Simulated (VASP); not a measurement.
Ga₃Bi (space group Pm-3m): computed properties

Level of theory: PBEsol GGA, VASP's PBE PAW potentials (set 64) (plane waves; VASP 6.6.1).

For Ga3Bi, the space group is Pm-3m (221) and the cell comes out as a = b = c = 4.4338 Å, α = β = γ = 90.00°. The volume per atom is 21.79 Å³/atom, the band gap (over mesh and band path) is none (metal, semimetal or under 0.01 eV) and the Hill bulk modulus is 57.9 GPa. The Hill shear modulus comes out as 29.8 GPa. The Poisson's ratio is 0.280, the band gap with spin-orbit coupling comes out as none (metallic) and the density comes out as 7.97 g/cm³. The optical Γ-point spectrum has one triplet within about 4 cm⁻¹ of zero, too close to tell whether it is real or imaginary (so stability against this distortion is unsettled), and others at 87 (×3) and 115 (×3) cm⁻¹. The C11 is 89.1 GPa and the C12 is 42.2 GPa. The C44 comes out as 34.9 GPa.

BiGa3 is modelled in the cubic space group Pm-3m (No. 221), the Cu3Au type structure, Pearson symbol cP4. Conventional cell: a = 4.434 Å, b = 4.434 Å, c = 4.434 Å, α = 90.00°, β = 90.00°, γ = 90.00°. Ga on 3c sees 4 Bi at 3.135 Å and 8 Ga at 3.135 Å (cuboctahedral). Bi on 1a is surrounded by 12 Ga at 3.135 Å (cuboctahedral). (Neighbours: up to the widest gap in distance over summed covalent radii, below 1.35, at either atom.)

Finite-difference elastic constants of metals are sensitive to mesh and smearing; shear constants can be off by tens of GPa. Unless said otherwise, spin-orbit coupling is left out, though it shifts the bands of the heavy elements here.

The structure comes from a computed database's Ga3Bi entry (Pm-3m); how it stands against other phases isn't given here. It was relaxed first, which changed the volume by -6 %. Symmetry was kept, so distortions that lower it aren't found.
